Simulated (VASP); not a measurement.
# LaP (Pm-3m) in VASP: a series of runs

Runs on LaP. Level: PBEsol. Tasks: single point.

Everything below comes from runs of VASP 6.6.1. Logs are shortened: lines on timing, memory, paths and dates and some standing lists are left out, and cuts for length are marked.

## Step 1: The cell of the first run

The structure is cubic, space group Pm-3m (No. 221). The conventional cell has a = 3.331 Å, b = 3.331 Å, c = 3.331 Å, α = 90.00°, β = 90.00°, γ = 90.00°. La (site symmetry m-3m) has 8 P at 2.88 Å and 6 La at 3.33 Å within 3.8 Å. P (site symmetry m-3m) has 8 La at 2.88 Å and 6 P at 3.33 Å within 3.8 Å.

## Step 2: Single point, PBEsol (volume scaled by 0.800)

INCAR reads:

```
  ALGO = Normal
  EDIFF = 1E-6
  ENCUT = 520
  GGA = PS
  ISIF = 2
  ISMEAR = 0
  LASPH = T
  LCHARG = F
  LREAL = F
  LWAVE = F
  NBANDS = 15
  NELM = 80
  PREC = Accurate
  SIGMA = 0.05
```

KPOINTS reads:

```
k-points
0
Gamma
  10 10 10
```

POSCAR reads:

```
LaP
1.0
    3.3310590829      0.0000000000      0.0000000000
    0.0000000000      3.3310590829      0.0000000000
    0.0000000000      0.0000000000      3.3310590829
La P
1 1
Direct
    0.0000000000      0.0000000000      0.0000000000
    0.5000000000      0.5000000000      0.5000000000
```

Potentials or basis: VASP PAW PBE potentials, release 64 (La, P).

Run with:

```console
$ cat potpaw_PBE.64/La/POTCAR potpaw_PBE.64/P/POTCAR > POTCAR
$ mpirun -np 1 vasp_std > vasp.out
```

OUTCAR:

```text
EDIFF = 1E-6
   ENCUT = 520
   GGA = PS
   ISIF = 2
   ISMEAR = 0
   LASPH = T
   LREAL = F
   NELM = 80
   PREC = Accurate

 ion  position               nearest neighbor table
   1  0.000  0.000  0.000-   2 2.88   2 2.88   2 2.88   2 2.88   2 2.88   2 2.88   2 2.88   2 2.88

   2  0.500  0.500  0.500-   1 2.88   1 2.88   1 2.88   1 2.88   1 2.88   1 2.88   1 2.88   1 2.88

  LATTYP: Found a simple cubic cell.
 ALAT       =     3.3310590829

  Lattice vectors:

 A1 = (   3.3310590829,   0.0000000000,   0.0000000000)
 A2 = (   0.0000000000,   3.3310590829,   0.0000000000)
 A3 = (   0.0000000000,   0.0000000000,   3.3310590829)

Analysis of symmetry for initial positions (statically):
=====================================================================
 Subroutine PRICEL returns:
 Original cell was already a primitive cell.

 Routine SETGRP: Setting up the symmetry group for a
 simple cubic supercell.

 Subroutine GETGRP returns: Found 48 space group operations
 (whereof 48 operations were pure point group operations)
 out of a pool of 48 trial point group operations.

The static configuration has the point symmetry O_h .

Analysis of symmetry for dynamics (positions and initial velocities):
=====================================================================
 Subroutine PRICEL returns:
 Original cell was already a primitive cell.

 Routine SETGRP: Setting up the symmetry group for a
 simple cubic supercell.

 Subroutine GETGRP returns: Found 48 space group operations
 (whereof 48 operations were pure point group operations)
 out of a pool of 48 trial point group operations.

The dynamic configuration has the point symmetry O_h .

 Subroutine INISYM returns: Found 48 space group operations
 (whereof 48 operations are pure point group operations),
 and found     1 'primitive' translations

----------------------------------------------------------------------------------------

                                     Primitive cell

  volume of cell :      36.9613

  direct lattice vectors                    reciprocal lattice vectors
     3.331059083  0.000000000  0.000000000     0.300204822  0.000000000  0.000000000
     0.000000000  3.331059083  0.000000000     0.000000000  0.300204822  0.000000000
     0.000000000  0.000000000  3.331059083     0.000000000  0.000000000  0.300204822

  length of vectors
     3.331059083  3.331059083  3.331059083     0.300204822  0.300204822  0.300204822

  position of ions in fractional coordinates (direct lattice)
     0.000000000  0.000000000  0.000000000
     0.500000000  0.500000000  0.500000000

  ion indices of the primitive-cell ions
   primitive index   ion index
                 1           1
                 2           2

----------------------------------------------------------------------------------------

 KPOINTS: k-points

Automatic generation of k-mesh.
 Grid dimensions read from file:
 generate k-points for:   10   10   10

 Generating k-lattice:

  Cartesian coordinates                     Fractional coordinates (reciprocal lattice)
     0.030020482  0.000000000  0.000000000     0.100000000  0.000000000  0.000000000
     0.000000000  0.030020482  0.000000000     0.000000000  0.100000000  0.000000000
     0.000000000  0.000000000  0.030020482     0.000000000  0.000000000  0.100000000

  Length of vectors
     0.030020482  0.030020482  0.030020482

  Shift w.r.t. Gamma in fractional coordinates (k-lattice)
     0.000000000  0.000000000  0.000000000

 Subroutine IBZKPT returns following result:
 ===========================================

 Found     56 irreducible k-points:

 Following reciprocal coordinates:
            Coordinates               Weight
  0.000000  0.000000  0.000000      1.000000
  0.100000  0.000000  0.000000      6.000000
  0.200000  0.000000  0.000000      6.000000
  0.300000  0.000000  0.000000      6.000000
  0.400000  0.000000  0.000000      6.000000
  0.500000  0.000000  0.000000      3.000000
[... 16 lines left out ...]
  0.200000  0.100000  0.100000     24.000000
  0.300000  0.100000  0.100000     24.000000
 [... further k-points ...]
   k-points           NKPTS =     56   k-points in BZ     NKDIM =     56   number of bands    NBANDS=     15
   number of dos      NEDOS =    301   number of ions     NIONS =      2
   total plane-waves  NPLWV =  21952
   dimension x,y,z NGX =    28 NGY =   28 NGZ =   28
   dimension x,y,z NGXF=    56 NGYF=   56 NGZF=   56
   ions per type =               1   1
   NGX,Y,Z   is equivalent  to a cutoff of  13.97, 13.97, 13.97 a.u.
   NGXF,Y,Z  is equivalent  to a cutoff of  27.95, 27.95, 27.95 a.u.
 SYSTEM =  unknown system
   PREC   = accura    normal or accurate (medium, high low for compatibility)
   ISTART =      0    job   : 0-new  1-cont  2-samecut
   ICHARG =      2    charge: 1-file 2-atom 10-const
   ISPIN  =      1    spin polarized calculation?
   LNONCOLLINEAR =      F non collinear calculations
   LSORBIT =      F    spin-orbit coupling
   LASPH  =      T    aspherical Exc in radial PAW
   ENCUT  =  520.0 eV  38.22 Ry    6.18 a.u.   6.19  6.19  6.19*2*pi/ulx,y,z
   NELM   =     80;   NELMIN=  2; NELMDL= -5     # of ELM steps
   EDIFF  = 0.1E-05   stopping-criterion for ELM
   LREAL  =      F    real-space projection
   EDIFFG = 0.1E-04   stopping-criterion for IOM
   NSW    =      0    number of steps for IOM
   IBRION =     -1    ionic relax: 0-MD 1-quasi-New 2-CG
   NFREE  =      0    steps in history (QN), initial steepest desc. (CG)
   ISIF   =      2    stress and relaxation
   ISYM   =      2    0-nonsym 1-usesym 2-fastsym
   POTIM  = 0.5000    time-step for ionic-motion
   TEBEG  =    0.0;   TEEND  =   0.0 temperature during run
   PSTRESS=    0.0 pullay stress
   NELECT =      16.0000    total number of electrons
   NUPDOWN=      -1.0000    fix difference up-down
   EMIN   =  10.00;   EMAX   =-10.00  energy-range for DOS
   EFERMI =   0.00;   METHOD = LEGACY
   ISMEAR =     0;   SIGMA  =   0.05  broadening in eV -4-tet -1-fermi 0-gaus
   EFERMI_NEDOS =   21; number of points for ismear=-14 and -15
   IALGO  =     38    algorithm
   IMIX   =      4    mixing-type and parameters
     AMIX     =   0.40;   BMIX     =  1.00
     AMIX_MAG =   1.60;   BMIX_MAG =  1.00
  volume/ion in A,a.u.               =      18.48       124.71
  Fermi-wavevector in a.u.,A,eV,Ry     =   1.238414  2.340263 20.866834  1.533669
  Thomas-Fermi vector in A             =   2.372940
   LORBIT       =      0    0 simple, 1 ext, 2 COOP (PROOUT), +10 PAW based schemes
   GGA     = PS    functional components
   LHFCALC =     F    Hartree Fock is set to
   AEXX    =    0.0000 exact exchange contribution
   IVDW    =     0    specifies the selected vdW correction
   LEPSILON=     F    determine dielectric tensor
   LRPA    =     F    only Hartree local field effects (RPA)
 non-spin polarized calculation
 Gauss-broadening in eV      SIGMA  =   0.05
  energy-cutoff  :      520.00
  volume of cell :       36.96
 maximum number of plane-waves:      1021
 NGX is ok and might be reduce to    28
   NGX = 13   NGY = 13   NGZ = 13

 number of electron      15.9999997 magnetization

 Free energy of the ion-electron system (eV)
  ---------------------------------------------------
  ext. energy  EPLUGINS =         0.00000000
  ---------------------------------------------------
  free energy    TOTEN  =       -12.90571646 eV

  energy without entropy =      -12.90345695  energy(sigma->0) =      -12.90458670

 E-fermi :  11.5069     XC(G=0): -11.7243

 val. band max:       11.4919454240   @ k =   0.5000   0.3000   0.1000
 cond. band min:      11.5114296129   @ k =   0.4000   0.4000   0.0000
 fundamental gap:      0.0194841889
 Fermi energy:        11.5068617801

 k-point     1 :       0.0000    0.0000    0.0000
  band No.  band energies     occupation
      1     -20.4323      2.00000
      2      -3.3739      2.00000
      3      -3.3739      2.00000
      4      -3.3739      2.00000
      5       0.7587      2.00000
      6       9.9556      2.00000
      7       9.9556      2.00000
      8      12.1921      0.00000
      9      12.1921      0.00000
     10      12.1921      0.00000
     11      14.8003      0.00000
     12      14.8003      0.00000
     13      14.8003      0.00000
     14      15.3683      0.00000
     15      16.3154      0.00000

 k-point     2 :       0.1000    0.0000    0.0000
  band No.  band energies     occupation
      1     -20.4060      2.00000
      2      -3.7346      2.00000
      3      -3.3456      2.00000
      4      -3.3456      2.00000
      5       1.0729      2.00000
      6      10.0280      2.00000
      7      10.0522      2.00000
      8      12.0090      0.00000
      9      12.0090      0.00000
     10      12.0488      0.00000
     11      14.7234      0.00000
     12      14.7795      0.00000
     13      14.7795      0.00000
     14      15.3232      0.00000
     15      16.0240      0.00000

 k-point     3 :       0.2000    0.0000    0.0000
  band No.  band energies     occupation
      1     -20.3358      2.00000
      2      -4.5101      2.00000
      3      -3.2701      2.00000
      4      -3.2701      2.00000
      5       1.7719      2.00000
      6       9.5303      2.00000
      7      10.3336      2.00000
      8      11.5271      0.56669
      9      11.5271      0.56669
     10      12.5201      0.00000
     11      14.4827      0.00000
     12      14.7504      0.00000
     13      14.7504      0.00000
     14      15.2207      0.00000
     15      15.7341      0.00000
[... 343 lines left out ...]
 k-point    23 :       0.2000    0.1000    0.1000
  band No.  band energies     occupation
      1     -20.2848      2.00000
      2      -4.4444      2.00000
      3      -3.5890      2.00000
      4      -3.4797      2.00000
      5       2.1359      2.00000
      6       9.5535      2.00000
      7      10.2109      2.00000
      8      10.9952      2.00000
      9      11.8168      0.00000
     10      12.7993      0.00000
     11      14.5672      0.00000
     12      14.6153      0.00000
     13      14.8697      0.00000
     14      15.1270      0.00000
     15      15.6626      0.00000

 k-point    24 :       0.3000    0.1000    0.1000
  band No.  band energies     occupation
      1     -20.1968      2.00000
      2      -5.1800      2.00000
      3      -3.4718      2.00000
      4      -3.3758      2.00000
      5       2.7103      2.00000
      6       8.5128      2.00000
      7       9.9893      2.00000
      8      11.1503      2.00000
      9      11.7070      0.00000
     10      13.7709      0.00000
     11      14.4102      0.00000
     12      14.4979      0.00000
     13      14.8526      0.00000
     14      15.0470      0.00000
     15      15.5670      0.00000

 [... further k-points ...]

------------------------ aborting loop because EDIFF is reached ----------------------------------------

  FORCE on cell =-STRESS in cart. coord.  units (eV):
  Direction    XX          YY          ZZ          XY          YZ          ZX
  --------------------------------------------------------------------------------------
  -------------------------------------------------------------------------------------
  Total        6.3159673      6.3159673      6.3159673     -0.0000000      0.0000000     -0.0000000
  in kB      273.7810890    273.7810890    273.7810890     -0.0000000      0.0000000     -0.0000000
  external PRESSURE =     273.7810890 kB  Pullay stress =       0.0000000 kB

 VOLUME and BASIS-vectors are now :
 -----------------------------------------------------------------------------
  energy-cutoff  :      520.00
  volume of cell :       36.96
      direct lattice vectors                 reciprocal lattice vectors
     3.331059083  0.000000000  0.000000000     0.300204822  0.000000000  0.000000000
     0.000000000  3.331059083  0.000000000     0.000000000  0.300204822  0.000000000
     0.000000000  0.000000000  3.331059083     0.000000000  0.000000000  0.300204822

 POSITION                                       TOTAL-FORCE (eV/Angst)
 -----------------------------------------------------------------------------------
      0.00000      0.00000      0.00000         0.000000      0.000000      0.000000
      1.66553      1.66553      1.66553         0.000000      0.000000      0.000000
 -----------------------------------------------------------------------------------
    total drift:                               -0.000000      0.000000      0.000000

  FREE ENERGIE OF THE ION-ELECTRON SYSTEM (eV)
  ---------------------------------------------------
  free  energy   TOTEN  =       -12.9057164556 eV

  energy  without entropy=      -12.9034569541  energy(sigma->0) =      -12.90458670
```

Wall time 51 s (1 thread of AMD EPYC 7R13, shared host); peak memory 0.16 GiB.

Results:

```yaml
Free_energy: -12.9057 eV
Pressure: 27.4 GPa
Band_gap_on_the_k_mesh: zero (band 8 reaches 12.19 eV, above the bottom of band 9 at 10.95 eV)
```

Caveat: the PAW data sets were made with another functional, which shifts forces and pressure a little; spin-orbit coupling is left out, which moves the levels of the heavy elements.

## Step 3: Single point, PBEsol (volume scaled by 0.840)

INCAR reads:

```
PREC = Accurate ; ENCUT = 520
EDIFF = 1E-6 ; ISMEAR = 0
SIGMA = 0.05 ; LREAL = F
LASPH = T ; NELM = 80
ALGO = Normal ; ISIF = 2
LWAVE = F ; LCHARG = T
GGA = PS ; LELF = T
LVHAR = T ; NBANDS = 15
```

KPOINTS reads:

```
Automatic mesh
0
Gamma
  10 10 10
```

POSCAR reads:

```
LaP
1.0
    3.3856763162      0.0000000000      0.0000000000
    0.0000000000      3.3856763162      0.0000000000
    0.0000000000      0.0000000000      3.3856763162
La P
1 1
Direct
    0.0000000000      0.0000000000      0.0000000000
    0.5000000000      0.5000000000      0.5000000000
```

Potentials or basis: VASP PAW PBE potentials, release 64 (La, P).

Run with:

```console
$ cat potpaw_PBE.64/La/POTCAR potpaw_PBE.64/P/POTCAR > POTCAR
$ mpirun -np 1 vasp_std > vasp.out
```

Run time: 61 s. Hardware: 1 thread of AMD EPYC 7R13, shared host; peak memory 0.16 GiB.

The run converged. Its results:

| Property | Result |
| --- | --- |
| Free energy | -13.1756 eV |
| Pressure | 19.6 GPa |
| Band gap on the k mesh | zero (band 8 reaches 11.45 eV, above the bottom of band 9 at 10.33 eV) |

Levels at points of the mesh, in eV from the Fermi level:
| k point | band 6 | band 7 | band 8 | band 9 | band 10 | band 11 |
| --- | --- | --- | --- | --- | --- | --- |
| (0.00, 0.00, 0.00) | -1.38 | -1.38 | 0.60 | 0.60 | 0.60 | 3.15 |
| (0.50, 0.00, 0.00) | -4.55 | -1.08 | -1.08 | 0.11 | 1.82 | 3.00 |
| (0.50, 0.50, 0.00) | -1.56 | -1.56 | 0.16 | 0.42 | 2.52 | 2.52 |
| (0.50, 0.50, 0.50) | -4.94 | -4.94 | -4.94 | 3.30 | 3.30 | 3.30 |

Caveat: the PAW data sets were made with another functional, which shifts forces and pressure a little; spin-orbit coupling is left out, which moves the levels of the heavy elements.
